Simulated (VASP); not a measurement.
Computed with vdW-DF2, VASP's PBE PAW potentials (set 64) (plane waves; VASP 6.6.1).

VASP ran on this input.

POSCAR:
```
TiCo
1.0
  3.0800316785   0.0000000000   0.0000000000
  0.0000000000   3.0800316785   0.0000000000
  0.0000000000   0.0000000000   3.0800316785
Ti Co
1 1
Cart
  0.0000000000   0.0000000000   0.0000000000
  1.5400158393   1.5400158393   1.5400158393
```

File KPOINTS:
```
Regular mesh
0
G
12 12 12
0 0 0
```

INCAR:
```
LUSE_VDW=T
ALGO=Normal   # blocked Davidson
NELM=100
LCHARG=F
LREAL=F
LWAVE=F
AGGAC=0.0
ISMEAR=1   # Methfessel-Paxton
GGA=ML
SYSTEM=TiCo
ENCUT=520   # plane-wave cut-off (eV)
ISIF=2   # forces and stress, cell fixed
LASPH=T   # aspherical one-centre terms
LMAXMIX=4   # l cut-off of mixed one-centre charges
PREC=Accurate
SIGMA=0.1
EDIFF=1E-7
ZAB_VDW=-1.8867
```

POTCAR, in this order: Ti_sv Co (PBE.64 set). Program: vasp_std.

**Question.** What will the output report for the number of irreducible k-points (NKPTS), largest plane-wave count, number of space-group operations, FFT grid (NGX, NGY, NGZ)?

**Answer.** 
| Item | Value |
|---|---|
| number of irreducible k-points (NKPTS) | 84 |
| largest plane-wave count | 840 |
| number of space-group operations | 48 |
| FFT grid (NGX, NGY, NGZ) | 24 × 24 × 24 |

The compound is TiCo in the CsCl type structure. This cell is one point of a volume scan, at 1.06 of the reference volume. The run is not spin-polarised, so no magnetic state was tried. The electron count is odd and the run is not spin-polarised, which forces a metal.
